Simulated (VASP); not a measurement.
VASP runs on PbF₂ (fluorite) share one base input (PBE GGA, plane waves, VASP's PBE PAW potentials (set 64)) and change the settings named in each case.

### KPOINTS
```
Automatic
0
gamma
  6 6 6
```

File POSCAR:
```
PbF2
1
    0.0000000000     2.9700000000     2.9700000000
    2.9700000000     0.0000000000     2.9700000000
    2.9700000000     2.9700000000     0.0000000000
Pb F
1 2
Direct
  0.0000000000   0.0000000000   0.0000000000
  0.2500000000   0.2500000000   0.2500000000
  0.7500000000   0.7500000000   0.7500000000
```

INCAR:
```
! general
SYSTEM  = PbF2
PREC    = Accurate
ENCUT   = 520   ! plane-wave cut-off (eV)
LREAL   = .FALSE.   ! projection in real space or not
LASPH   = .TRUE.   ! aspherical one-centre terms

! electronic loop
EDIFF   = 1E-6
NELM    = 100   ! most electronic steps
ALGO    = Normal
LMAXMIX = 4

! smearing
ISMEAR  = 0
SIGMA   = 0.05   ! width (eV)

! functional
GGA     = PE

! ions
ISIF    = 2

! output
LWAVE   = .FALSE.
LCHARG  = .FALSE.
```

POTCAR, in this order: Pb_d F (PBE.64 set). Program: vasp_std.

```json
[
 {"change": "base run", "pressure (GPa)": "1.98", "electronic steps": "13"},
 {"change": "ALGO = Fast", "pressure (GPa)": "1.98", "electronic steps": "15"},
 {"change": "ALGO = VeryFast", "pressure (GPa)": "2.01", "electronic steps": "23"},
 {"change": "ALGO = All", "pressure (GPa)": "1.97", "electronic steps": "18"},
 {"change": "ALGO = Damped", "pressure (GPa)": "2.00", "electronic steps": "23"},
 {"change": "ALGO = Conjugate", "pressure (GPa)": "1.97", "electronic steps": "18"}
]
```

The compound is PbF2 in the fluorite structure, the β form. The cell was not relaxed at this level. All six runs reach the same ground state, with total energies equal to within 0.000001 eV. The small scatter in pressure is what the electronic convergence leaves over, not a physical effect of ALGO.
